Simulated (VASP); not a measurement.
OSZICAR of a VASP run on PbI2 (1T layered):

File OSZICAR:
```
...
DAV:   5    -0.634981902347E+01   -0.91965E-05   -0.65400E-05  1110   0.754E-02    0.274E-02
DAV:   6    -0.634981858716E+01    0.43631E-06   -0.76748E-06   996   0.269E-02    0.709E-03
DAV:   7    -0.634981732176E+01    0.12654E-05   -0.14344E-06   948   0.150E-02    0.278E-03
DAV:   8    -0.634981679931E+01    0.52245E-06   -0.25273E-07   718   0.709E-03    0.198E-03
DAV:   9    -0.634981670551E+01    0.93805E-07   -0.58419E-08   436   0.257E-03
  10 F= 0.40627183E+01 E0= 0.40627183E+01  d E =-.162932E+01
       N       E                     dE             d eps       ncg     rms          rms(c)
DAV:   1    -0.976544832147E+01   -0.34156E+01   -0.92701E+01  1094   0.165E+02    0.918E+00
DAV:   2    -0.790003012321E+01    0.18654E+01   -0.45359E+00  1108   0.322E+01    0.379E+00
DAV:   3    -0.742260332414E+01    0.47743E+00   -0.13655E+00  1110   0.166E+01    0.958E-01
DAV:   4    -0.740585168112E+01    0.16752E-01   -0.62192E-02  1246   0.266E+00    0.112E+00
DAV:   5    -0.740180259955E+01    0.40491E-02   -0.79146E-03  1126   0.865E-01    0.424E-01
DAV:   6    -0.740179893990E+01    0.36597E-05   -0.11398E-03  1034   0.340E-01    0.144E-01
DAV:   7    -0.740180417849E+01   -0.52386E-05   -0.10082E-04   882   0.948E-02    0.149E-02
DAV:   8    -0.740180652709E+01   -0.23486E-05   -0.87444E-06  1082   0.293E-02    0.914E-03
DAV:   9    -0.740180690906E+01   -0.38197E-06   -0.10560E-06   916   0.766E-03    0.577E-03
DAV:  10    -0.740180711462E+01   -0.20556E-06   -0.28783E-07   796   0.533E-03    0.158E-03
DAV:  11    -0.740180702630E+01    0.88328E-07   -0.32849E-08   488   0.192E-03
  11 F= 0.42108670E+01 E0= 0.42108670E+01  d E =0.148149E+00
       N       E                     dE             d eps       ncg     rms          rms(c)
DAV:   1    -0.788150685250E+01   -0.47970E+00   -0.36186E+01  1094   0.815E+01    0.684E+00
DAV:   2    -0.699239358011E+01    0.88911E+00   -0.22141E+00  1108   0.267E+01    0.239E+00
DAV:   3    -0.682250532117E+01    0.16989E+00   -0.48786E-01  1110   0.103E+01    0.810E-01
DAV:   4    -0.681373174087E+01    0.87736E-02   -0.26924E-02  1242   0.179E+00    0.719E-01
DAV:   5    -0.681261045657E+01    0.11213E-02   -0.59377E-03  1146   0.992E-01    0.139E-01
DAV:   6    -0.681267819944E+01   -0.67743E-04   -0.60035E-04   968   0.248E-01    0.551E-02
DAV:   7    -0.681267758214E+01    0.61730E-06   -0.18462E-05  1244   0.420E-02    0.306E-02
DAV:   8    -0.681267401574E+01    0.35664E-05   -0.50142E-06   940   0.310E-02    0.362E-03
DAV:   9    -0.681267421409E+01   -0.19835E-06   -0.57878E-07   904   0.774E-03    0.964E-04
DAV:  10    -0.681267431587E+01   -0.10179E-06   -0.84650E-08   462   0.473E-03    0.427E-04
DAV:  11    -0.681267432340E+01   -0.75238E-08   -0.19890E-08   434   0.225E-03
  12 F= 0.40035582E+01 E0= 0.40035582E+01  d E =-.591601E-01
       N       E                     dE             d eps       ncg     rms          rms(c)
DAV:   1    -0.686697840586E+01   -0.54304E-01   -0.70840E+00   906   0.215E+01    0.178E+00
DAV:   2    -0.678895562071E+01    0.78023E-01   -0.24665E-01  1042   0.439E+00    0.108E+00
DAV:   3    -0.675380799093E+01    0.35148E-01   -0.64719E-02  1238   0.314E+00    0.332E-01
DAV:   4    -0.675175480062E+01    0.20532E-02   -0.55806E-03  1272   0.855E-01    0.234E-01
DAV:   5    -0.675161843012E+01    0.13637E-03   -0.68858E-04  1232   0.348E-01    0.608E-02
DAV:   6    -0.675161581651E+01    0.26136E-05   -0.15939E-04   970   0.135E-01    0.161E-02
DAV:   7    -0.675161833798E+01   -0.25215E-05   -0.88219E-06  1016   0.299E-02    0.101E-02
DAV:   8    -0.675161831489E+01    0.23094E-07   -0.61763E-07   964   0.899E-03
  13 F= 0.39572030E+01 E0= 0.39575126E+01  d E =-.463552E-01
       N       E                     dE             d eps       ncg     rms          rms(c)
DAV:   1    -0.759394369441E+01   -0.84233E+00   -0.65090E+01   902   0.634E+01    0.566E+00
DAV:   2    -0.675101226510E+01    0.84293E+00   -0.29884E+00  1036   0.147E+01    0.337E+00
DAV:   3    -0.643808588252E+01    0.31293E+00   -0.51304E-01  1256   0.874E+00    0.124E+00
DAV:   4    -0.639858706470E+01    0.39499E-01   -0.65588E-02  1300   0.260E+00    0.690E-01
DAV:   5    -0.639650408107E+01    0.20830E-02   -0.77922E-03  1268   0.117E+00    0.137E-01
DAV:   6    -0.639656523047E+01   -0.61149E-04   -0.62823E-04  1022   0.206E-01    0.543E-02
DAV:   7    -0.639657751264E+01   -0.12282E-04   -0.52732E-05  1042   0.743E-02    0.128E-02
DAV:   8    -0.639657775256E+01   -0.23992E-06   -0.38564E-06  1004   0.184E-02    0.424E-03
DAV:   9    -0.639657805484E+01   -0.30228E-06   -0.78376E-07   990   0.985E-03    0.143E-03
DAV:  10    -0.639657810878E+01   -0.53942E-07   -0.53766E-08   460   0.218E-03
  14 F= 0.39284469E+01 E0= 0.39289825E+01  d E =-.751114E-01
       N       E                     dE             d eps       ncg     rms          rms(c)
DAV:   1    -0.684214436539E+01   -0.44557E+00   -0.13825E+01   966   0.341E+01    0.249E+00
DAV:   2    -0.666834451956E+01    0.17380E+00   -0.43867E-01  1016   0.692E+00    0.148E+00
DAV:   3    -0.659519539796E+01    0.73149E-01   -0.15558E-01  1256   0.498E+00    0.435E-01
DAV:   4    -0.659229717002E+01    0.28982E-02   -0.91992E-03  1218   0.101E+00    0.367E-01
DAV:   5    -0.659185480431E+01    0.44237E-03   -0.13131E-03  1226   0.497E-01    0.121E-01
DAV:   6    -0.659179940245E+01    0.55402E-04   -0.53614E-04  1030   0.269E-01    0.169E-02
DAV:   7    -0.659180374279E+01   -0.43403E-05   -0.21626E-05  1064   0.501E-02    0.130E-02
DAV:   8    -0.659180451129E+01   -0.76850E-06   -0.12199E-06   978   0.119E-02    0.661E-03
DAV:   9    -0.659180475738E+01   -0.24610E-06   -0.70480E-07   990   0.112E-02    0.626E-04
DAV:  10    -0.659180473112E+01    0.26260E-07   -0.31894E-08   454   0.230E-03
  15 F= 0.39148745E+01 E0= 0.39151610E+01  d E =-.886838E-01
       N       E                     dE             d eps       ncg     rms          rms(c)
DAV:   1    -0.657708684270E+01    0.14718E-01   -0.13832E-01   948   0.322E+00    0.255E-01
DAV:   2    -0.657528939833E+01    0.17974E-02   -0.49031E-03  1046   0.744E-01    0.151E-01
DAV:   3    -0.657459380822E+01    0.69559E-03   -0.13595E-03  1260   0.521E-01    0.486E-02
DAV:   4    -0.657455120647E+01    0.42602E-04   -0.12576E-04  1320   0.124E-01    0.345E-02
DAV:   5    -0.657454767366E+01    0.35328E-05   -0.16731E-05  1150   0.563E-02    0.683E-03
DAV:   6    -0.657454785860E+01   -0.18494E-06   -0.32309E-06   952   0.181E-02    0.226E-03
DAV:   7    -0.657454780765E+01    0.50946E-07   -0.17104E-07   628   0.506E-03
  16 F= 0.39144389E+01 E0= 0.39148669E+01  d E =-.891193E-01
       N       E                     dE             d eps       ncg     rms          rms(c)
DAV:   1    -0.643861378735E+01    0.13593E+00   -0.41227E+00  1104   0.304E+01    0.215E+00
DAV:   2    -0.633593010580E+01    0.10268E+00   -0.22742E-01  1090   0.821E+00    0.803E-01
DAV:   3    -0.631553153456E+01    0.20399E-01   -0.64800E-02  1114   0.385E+00    0.235E-01
DAV:   4    -0.631508611529E+01    0.44542E-03   -0.23670E-03  1266   0.485E-01    0.266E-01
DAV:   5    -0.631500652617E+01    0.79589E-04   -0.44954E-04  1110   0.249E-01    0.989E-02
DAV:   6    -0.631501543114E+01   -0.89050E-05   -0.89226E-05  1032   0.831E-02    0.865E-03
DAV:   7    -0.631501453406E+01    0.89708E-06   -0.39350E-06  1030   0.146E-02    0.556E-03
DAV:   8    -0.631501399767E+01    0.53639E-06   -0.22927E-07   806   0.419E-03    0.277E-03
DAV:   9    -0.631501367224E+01    0.32543E-06   -0.58878E-08   456   0.203E-03    0.723E-04
DAV:  10    -0.631501368565E+01   -0.13410E-07   -0.87264E-09   438   0.108E-03
  17 F= 0.39225608E+01 E0= 0.39232131E+01  d E =0.812187E-02
       N       E                     dE             d eps       ncg     rms          rms(c)
DAV:   1    -0.654995267476E+01   -0.23494E+00   -0.19035E+00  1104   0.218E+01    0.141E+00
DAV:   2    -0.650434471364E+01    0.45608E-01   -0.10064E-01  1090   0.514E+00    0.549E-01
DAV:   3    -0.649477788889E+01    0.95668E-02   -0.29702E-02  1124   0.259E+00    0.155E-01
DAV:   4    -0.649454850995E+01    0.22938E-03   -0.10772E-03  1252   0.337E-01    0.186E-01
DAV:   5    -0.649448182367E+01    0.66686E-04   -0.17012E-04  1120   0.146E-01    0.745E-02
DAV:   6    -0.649447336643E+01    0.84572E-05   -0.41986E-05  1018   0.566E-02    0.665E-03
DAV:   7    -0.649447437310E+01   -0.10067E-05   -0.22410E-06  1018   0.103E-02    0.303E-03
DAV:   8    -0.649447463725E+01   -0.26416E-06   -0.95650E-08   522   0.262E-03    0.165E-03
DAV:   9    -0.649447487000E+01   -0.23275E-06   -0.28830E-08   450   0.156E-03    0.556E-04
DAV:  10    -0.649447486933E+01    0.66984E-09   -0.68156E-09   438   0.113E-03
  18 F= 0.39120067E+01 E0= 0.39125583E+01  d E =-.243219E-02
       N       E                     dE             d eps       ncg     rms          rms(c)
DAV:   1    -0.653246146081E+01   -0.37987E-01   -0.30415E-01   926   0.542E+00    0.353E-01
DAV:   2    -0.653095412469E+01    0.15073E-02   -0.14094E-02  1004   0.134E+00    0.191E-01
DAV:   3    -0.653011066857E+01    0.84346E-03   -0.20123E-03  1104   0.718E-01    0.808E-02
DAV:   4    -0.653005952015E+01    0.51148E-04   -0.18989E-04  1164   0.143E-01    0.414E-02
DAV:   5    -0.653005398550E+01    0.55347E-05   -0.27800E-05  1240   0.619E-02    0.217E-02
DAV:   6    -0.653005400673E+01   -0.21231E-07   -0.41292E-06  1020   0.198E-02    0.529E-03
DAV:   7    -0.653005432347E+01   -0.31674E-06   -0.59561E-07   938   0.125E-02    0.211E-03
DAV:   8    -0.653005456638E+01   -0.24291E-06   -0.76648E-08   452   0.331E-03    0.947E-04
DAV:   9    -0.653005451020E+01    0.56181E-07   -0.37720E-08   438   0.326E-03
  19 F= 0.39104527E+01 E0= 0.39108790E+01  d E =-.155400E-02
```

Which electronic solver shows in the log?

It is blocked Davidson (ALGO = Normal, or the opening steps of other solvers). The INCAR had ALGO = Normal.

Can the final energy be trusted as converged?

Self-consistency was reached. It stopped with EDIFF = 1E-7, NELM = 100, NSW = 40 and EDIFFG = -0.01 after 19 ionic steps (PBE GGA, plane waves, VASP's PBE PAW potentials (set 64)). Energy and stress use the plane-wave basis of the starting cell. Without a dispersion term in the relaxation, distances and binding between the weakly bound layers, chains or molecules are unreliable, and so is what depends on them.

The compound is PbI2 in the 1T layered structure. This run relaxes it under an external pressure of 20 GPa. Symmetry was kept, so distortions that lower it aren't found. The k-mesh is coarse (spacing up to 0.32 per Å, 2π included), so the numbers may not be converged in it.
